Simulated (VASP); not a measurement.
Given:

```
CELL_PARAMETERS angstrom
      1.48414    -2.57061     0.00000
      1.48414     2.57061     0.00000
      0.00000     0.00000     5.48003
ATOMIC_POSITIONS crystal
  Cd 0.33333 0.66667 0.25000
  Cd 0.66667 0.33333 0.75000
```

Calculation: PBE GGA with D4 dispersion, VASP's PBE PAW potentials (set 64) (plane waves; VASP 6.6.1). Run with 520 eV cut-off, 14×14×7 Γ-centred mesh, first-order Methfessel-Paxton smearing of 0.10 eV, potentials Cd.

Question: The ions and cell shape at fixed volume are relaxed. What does this cell relax into?

Answer: 
```
CELL_PARAMETERS angstrom
      1.51258    -2.61986     0.00000
      1.51258     2.61986     0.00000
      0.00000     0.00000     5.27591
ATOMIC_POSITIONS crystal
  Cd 0.33333 0.66667 0.25000
  Cd 0.66667 0.33333 0.75000
```
Space group P6_3/mmc (194), at a tolerance of 0.03 Å.

Question: How much energy does the relaxation gain?

Answer: The energy (σ→0) changes by -5.3 meV/atom, in 9 ionic steps.

```tsv
step	E(σ→0) (eV)	max force (eV/Å)	pressure (GPa)	volume (Å³)
1	-2.2682	0.000	2.10	41.81
2	-2.2719	0.000	1.86	41.81
3	-2.2783	0.000	1.54	41.81
4	-2.2730	0.000	1.48	41.81
5	-2.2740	0.000	1.47	41.81
6	-2.2773	0.000	1.49	41.81
7	-2.2787	0.000	1.48	41.81
8	-2.2788	0.000	1.50	41.81
9	-2.2788	0.000	1.50	41.81
```

The compound is Cd in the hcp structure. This cell is one point of a volume scan, at 0.97 of the reference volume. Symmetry was kept, so distortions that lower it aren't found.
